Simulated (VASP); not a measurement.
# TcAg (Imma) in VASP: further runs, part 2 of 2

VASP 6.6.1. The steps go on from the part before.

## 5. Relaxation of volume and atoms at fixed shape, PBEsol

This run uses another cell than the first one, of 15.64 Å³/atom.

INCAR reads:

```
PREC = Accurate ; ENCUT = 500
EDIFF = 1E-7 ; ISMEAR = -1
SIGMA = 0.1 ; LREAL = F
LASPH = T ; NELM = 120
ALGO = Normal ; ISIF = 8
LWAVE = F ; LCHARG = F
GGA = PS ; IBRION = 2
NSW = 80 ; EDIFFG = -0.01
GGA_COMPAT = F ; NELMIN = 4
```

KPOINTS reads:

```
regular mesh
0
Gamma
  4 4 4
```

POSCAR reads:

```
TcAg
1.0
    0.0000000000      3.9700000000      3.9700000000
    3.9700000000      0.0000000000      3.9700000000
    3.9700000000      3.9700000000      0.0000000000
Ag Tc
4 4
Direct
    0.0000000000      0.0000000000      0.0000000000
    0.0000000000      0.5000000000      0.5000000000
    0.5000000000      0.0000000000      0.0000000000
    0.5000000000      0.0000000000      0.5000000000
    0.0000000000      0.0000000000      0.5000000000
    0.0000000000      0.5000000000      0.0000000000
    0.5000000000      0.5000000000      0.0000000000
    0.5000000000      0.5000000000      0.5000000000
```

Potentials or basis: VASP PAW PBE potentials, release 64 (Ag, Tc_pv).

On the command line:

```sh
$ cat potpaw_PBE.64/Ag/POTCAR potpaw_PBE.64/Tc_pv/POTCAR > POTCAR
$ mpirun -np 1 vasp_std > vasp.out
```

OUTCAR:

```text
PREC = Accurate
   ENCUT = 500
   EDIFF = 1E-7
   ISMEAR = -1
   LREAL = F
   LASPH = T
   NELM = 120
   ISIF = 8
   GGA = PS
   IBRION = 2
   NSW = 80
   EDIFFG = -0.01
   NELMIN = 4

 ion  position               nearest neighbor table
   1  0.000  0.000  0.000-   3 2.81   5 2.81   6 2.81   2 2.81   4 2.81   5 2.81   2 2.81   6 2.81
                             7 2.81   3 2.81   4 2.81   7 2.81
   2  0.000  0.500  0.500-   5 2.81   6 2.81   8 2.81   1 2.81   6 2.81   7 2.81   1 2.81   4 2.81
                             5 2.81   4 2.81   7 2.81   8 2.81
   3  0.500  0.000  0.000-   1 2.81   4 2.81   7 2.81   4 2.81   5 2.81   8 2.81   6 2.81   7 2.81
                             8 2.81   1 2.81   5 2.81   6 2.81
   4  0.500  0.000  0.500-   3 2.81   5 2.81   8 2.81   1 2.81   3 2.81   7 2.81   2 2.81   7 2.81
                             8 2.81   1 2.81   2 2.81   5 2.81
   5  0.000  0.000  0.500-   1 2.81   2 2.81   4 2.81   1 2.81   3 2.81   6 2.81   2 2.81   6 2.81
                             8 2.81   3 2.81   4 2.81   8 2.81
   6  0.000  0.500  0.000-   1 2.81   2 2.81   7 2.81   2 2.81   5 2.81   8 2.81   1 2.81   3 2.81
                             5 2.81   3 2.81   7 2.81   8 2.81
   7  0.500  0.500  0.000-   3 2.81   6 2.81   8 2.81   2 2.81   4 2.81   8 2.81   1 2.81   3 2.81
                             4 2.81   1 2.81   2 2.81   6 2.81
   8  0.500  0.500  0.500-   2 2.81   4 2.81   7 2.81   3 2.81   6 2.81   7 2.81   3 2.81   4 2.81
                             5 2.81   2 2.81   5 2.81   6 2.81

  LATTYP: Found a face centered cubic cell.
 ALAT       =     7.9400000000

  Lattice vectors:

 A1 = (   0.0000000000,   3.9700000000,   3.9700000000)
 A2 = (   3.9700000000,   0.0000000000,   3.9700000000)
 A3 = (   3.9700000000,   3.9700000000,   0.0000000000)

Analysis of symmetry for initial positions (statically):
=====================================================================
 Subroutine PRICEL returns:
 Original cell was already a primitive cell.

 Routine SETGRP: Setting up the symmetry group for a
 face centered cubic supercell.

 Subroutine GETGRP returns: Found  8 space group operations
 (whereof  4 operations were pure point group operations)
 out of a pool of 48 trial point group operations.

The static configuration has the point symmetry C_2h.
 The point group associated with its full space group is D_2h.

Analysis of symmetry for dynamics (positions and initial velocities):
=====================================================================
 Subroutine PRICEL returns:
 Original cell was already a primitive cell.

 Routine SETGRP: Setting up the symmetry group for a
 face centered cubic supercell.

 Subroutine GETGRP returns: Found  8 space group operations
 (whereof  4 operations were pure point group operations)
 out of a pool of 48 trial point group operations.

The dynamic configuration has the point symmetry C_2h.
 The point group associated with its full space group is D_2h.

 Subroutine INISYM returns: Found  8 space group operations
 (whereof  4 operations are pure point group operations),
 and found     1 'primitive' translations

----------------------------------------------------------------------------------------

                                     Primitive cell

  volume of cell :     125.1415

  direct lattice vectors                    reciprocal lattice vectors
     0.000000000  3.970000000  3.970000000    -0.125944584  0.125944584  0.125944584
     3.970000000  0.000000000  3.970000000     0.125944584 -0.125944584  0.125944584
     3.970000000  3.970000000  0.000000000     0.125944584  0.125944584 -0.125944584

  length of vectors
     5.614427843  5.614427843  5.614427843     0.218142419  0.218142419  0.218142419

[... 41 lines left out ...]

 Subroutine IBZKPT returns following result:
 ===========================================

 Found     18 irreducible k-points:

 Following reciprocal coordinates:
            Coordinates               Weight
  0.000000  0.000000  0.000000      1.000000
  0.250000  0.000000  0.000000      4.000000
  0.000000  0.250000  0.000000      4.000000
  0.500000  0.000000  0.000000      2.000000
  0.000000  0.500000  0.000000      2.000000
  0.250000  0.250000  0.000000      4.000000
[... 10 lines left out ...]
 -0.250000  0.500000  0.250000      2.000000
  0.250000 -0.250000  0.500000      4.000000
   k-points           NKPTS =     18   k-points in BZ     NKDIM =     18   number of bands    NBANDS=     57
   number of dos      NEDOS =    301   number of ions     NIONS =      8
   total plane-waves  NPLWV =  74088
   dimension x,y,z NGX =    42 NGY =   42 NGZ =   42
   dimension x,y,z NGXF=    84 NGYF=   84 NGZF=   84
   ions per type =               4   4
   NGX,Y,Z   is equivalent  to a cutoff of  12.44, 12.44, 12.44 a.u.
   NGXF,Y,Z  is equivalent  to a cutoff of  24.87, 24.87, 24.87 a.u.
 SYSTEM =  unknown system
   PREC   = accura    normal or accurate (medium, high low for compatibility)
   ISTART =      0    job   : 0-new  1-cont  2-samecut
   ICHARG =      2    charge: 1-file 2-atom 10-const
   ISPIN  =      1    spin polarized calculation?
   LNONCOLLINEAR =      F non collinear calculations
   LSORBIT =      F    spin-orbit coupling
   LASPH  =      T    aspherical Exc in radial PAW
   ENCUT  =  500.0 eV  36.75 Ry    6.06 a.u.  10.24 10.24 10.24*2*pi/ulx,y,z
   NELM   =    120;   NELMIN=  4; NELMDL= -5     # of ELM steps
   EDIFF  = 0.1E-06   stopping-criterion for ELM
   LREAL  =      F    real-space projection
   EDIFFG = -.1E-01   stopping-criterion for IOM
   NSW    =     80    number of steps for IOM
   IBRION =      2    ionic relax: 0-MD 1-quasi-New 2-CG
   NFREE  =      1    steps in history (QN), initial steepest desc. (CG)
   ISIF   =      8    stress and relaxation
   ISYM   =      2    0-nonsym 1-usesym 2-fastsym
   POTIM  = 0.5000    time-step for ionic-motion
   TEBEG  =    0.0;   TEEND  =   0.0 temperature during run
   PSTRESS=    0.0 pullay stress
   NELECT =      96.0000    total number of electrons
   NUPDOWN=      -1.0000    fix difference up-down
   EMIN   =  10.00;   EMAX   =-10.00  energy-range for DOS
   EFERMI =   0.00;   METHOD = LEGACY
   ISMEAR =    -1;   SIGMA  =   0.10  broadening in eV -4-tet -1-fermi 0-gaus
   EFERMI_NEDOS =   21; number of points for ismear=-14 and -15
   IALGO  =     38    algorithm
   IMIX   =      4    mixing-type and parameters
     AMIX     =   0.40;   BMIX     =  1.00
     AMIX_MAG =   1.60;   BMIX_MAG =  1.00
  volume/ion in A,a.u.               =      15.64       105.56
  Fermi-wavevector in a.u.,A,eV,Ry     =   1.498643  2.832024 30.557727  2.245930
  Thomas-Fermi vector in A             =   2.610375
   LORBIT       =      0    0 simple, 1 ext, 2 COOP (PROOUT), +10 PAW based schemes
   GGA     = PS    functional components
   LHFCALC =     F    Hartree Fock is set to
   AEXX    =    0.0000 exact exchange contribution
   IVDW    =     0    specifies the selected vdW correction
   LEPSILON=     F    determine dielectric tensor
   LRPA    =     F    only Hartree local field effects (RPA)
 conjugate gradient relaxation of ions
 non-spin polarized calculation
  energy-cutoff  :      500.00
  volume of cell :      125.14
 maximum number of plane-waves:      3218
 NGX is ok and might be reduce to    42
   NGX = 21   NGY = 21   NGZ = 21

--------------------------------------- Ionic step        1  -------------------------------------------

 number of electron      95.9999989 magnetization

 Free energy of the ion-electron system (eV)
  ---------------------------------------------------
  ext. energy  EPLUGINS =         0.00000000
  ---------------------------------------------------
  free energy    TOTEN  =       -53.51576601 eV

  energy without entropy =      -53.29709109  energy(sigma->0) =      -53.40642855

------------------------ aborting loop because EDIFF is reached ----------------------------------------

  FORCE on cell =-STRESS in cart. coord.  units (eV):
  Direction    XX          YY          ZZ          XY          YZ          ZX
  --------------------------------------------------------------------------------------
  -------------------------------------------------------------------------------------
  Total       -5.1964837     -8.9814452     -5.1964837      0.0000000      0.0000000      1.6693349
  in kB      -66.5301701   -114.9887330    -66.5301701      0.0000000      0.0000000     21.3723631
  external PRESSURE =     -82.6830244 kB  Pullay stress =       0.0000000 kB
[... 113 lines left out ...]
--------------------------------------- Ionic step        4  -------------------------------------------

 number of electron      96.0000012 magnetization

 Free energy of the ion-electron system (eV)
  ---------------------------------------------------
  ext. energy  EPLUGINS =         0.00000000
  ---------------------------------------------------
  free energy    TOTEN  =       -53.65364451 eV

  energy without entropy =      -53.44953411  energy(sigma->0) =      -53.55158931

 E-fermi :  11.0258     XC(G=0): -13.4493

 val. band max:       10.9697076343   @ k =   0.2500   0.0000  -0.2500
 cond. band min:      11.0269628086   @ k =   0.0000   0.0000   0.0000
 fundamental gap:      0.0572551742
 Fermi energy:        11.0257893875

 k-point     1 :       0.0000    0.0000    0.0000
  band No.  band energies     occupation
      1     -28.3637      2.00000
      2     -28.2195      2.00000
      3     -28.0164      2.00000
      4     -27.9828      2.00000
      5     -27.9682      2.00000
      6     -27.7468      2.00000
[... 1104 lines left out ...]
  FREE ENERGIE OF THE ION-ELECTRON SYSTEM (eV)
  ---------------------------------------------------
  free  energy   TOTEN  =       -53.6536445078 eV

  energy  without entropy=      -53.4495341073  energy(sigma->0) =      -53.55158931

 reached required accuracy - stopping structural energy minimisation
```

It took 4.8 min on 1 thread of Intel Xeon 6975P-C (Granite Rapids), shared host; peak memory 0.32 GiB.

Results:

- Free energy: -53.6536 eV
- Relaxed volume: 15.00 Å³/atom
- Relaxed cell: a = 5.537 Å, b = 5.537 Å, c = 5.537 Å, α = 60.00°, β = 60.00°, γ = 60.00°
- Space group after relaxing (to 0.1 Å): Imma (No. 74)
- Energy gained by relaxing: 17.2 meV/atom
- Ionic steps: 4
- Pressure after relaxing: 0.0 GPa
- Band gap on the k mesh: zero (bands 48 and 49 overlap by 1.14 eV)

Stress tensor (GPa, compression positive):
```
 1.71  0.00  2.22
 0.00 -3.51  0.00
 2.22  0.00  1.71
```

The path:
| step | energy change (eV) | largest force (eV/Å) | pressure (GPa) | volume (Å³) |
| --- | --- | --- | --- | --- |
| 1 | 0.0000 | 0.0000 | -8.27 | 125.14 |
| 2 | 0.3970 | 0.0000 | 20.72 | 111.08 |
| 3 | -0.1378 | 0.0000 | -0.23 | 120.15 |
| 4 | -0.1379 | 0.0000 | -0.03 | 120.04 |

Final structure:
```
Ag Tc
1.0
     0.00000    3.91527    3.91527
     3.91527    0.00000    3.91527
     3.91527    3.91527    0.00000
Ag Tc
4 4
Direct
  0.00000 0.00000 0.00000
  0.00000 0.50000 0.50000
  0.50000 0.00000 0.00000
  0.50000 0.00000 0.50000
  0.00000 0.00000 0.50000
  0.00000 0.50000 0.00000
  0.50000 0.50000 0.00000
  0.50000 0.50000 0.50000
```

Levels at points of the mesh, in eV from the Fermi level:
| k point | band 46 | band 47 | band 48 | band 49 | band 50 | band 51 |
| --- | --- | --- | --- | --- | --- | --- |
| (0.00, 0.00, 0.00) | 0.48 | 0.53 | 0.74 | 1.09 | 1.10 | 1.13 |
| (0.50, 0.00, 0.00) | -0.92 | -0.69 | -0.69 | 0.47 | 0.47 | 1.06 |
| (0.00, 0.50, 0.00) | -0.84 | -0.47 | -0.46 | 0.02 | 0.56 | 0.56 |
| (0.50, 0.50, 0.00) | -1.07 | -1.05 | -0.61 | -0.39 | -0.09 | 0.40 |
| (0.50, 0.00, 0.50) | -0.92 | -0.88 | -0.72 | -0.37 | -0.30 | -0.25 |

Caveat: the PAW data sets were made with another functional, which shifts forces and pressure a little.

## 6. Summary

| task | cell | gap on the mesh (eV) | pressure (GPa) | relaxed volume (Å³/atom) |
| --- | --- | --- | --- | --- |
| single point | a = 5.541 Å, angles 60.0°, 8 atoms, atomic positions A | none | -0.6 | - |
| single point | a = 5.541 Å, angles 60.0°, 8 atoms, atomic positions B | none | -0.6 | - |
| relaxation of volume and atoms at fixed shape | relaxed from a = 5.614 Å, angles 60.0°, 8 atoms, atomic positions A | none | 0.0 | 15.00 |
| relaxation of volume and atoms at fixed shape | relaxed from a = 5.614 Å, angles 60.0°, 8 atoms, atomic positions B | none | 0.0 | 15.00 |

Alike in all rows: level PBEsol; potentials or basis VASP PAW PBE potentials, release 64 (Ag, Tc_pv); no spin polarisation; k mesh 4 × 4 × 4; cutoff (eV) 500; smearing fermi-dirac 0.1 eV.

Caveats: the PAW data sets were made with another functional, which shifts forces and pressure a little; the stress differs along the axes, from -4 to 1 GPa (at least some runs).

Absolute energies hang on the potentials; compare differences alone.

The gap in the log of VASP goes by the Fermi energy; the results here count the filled bands.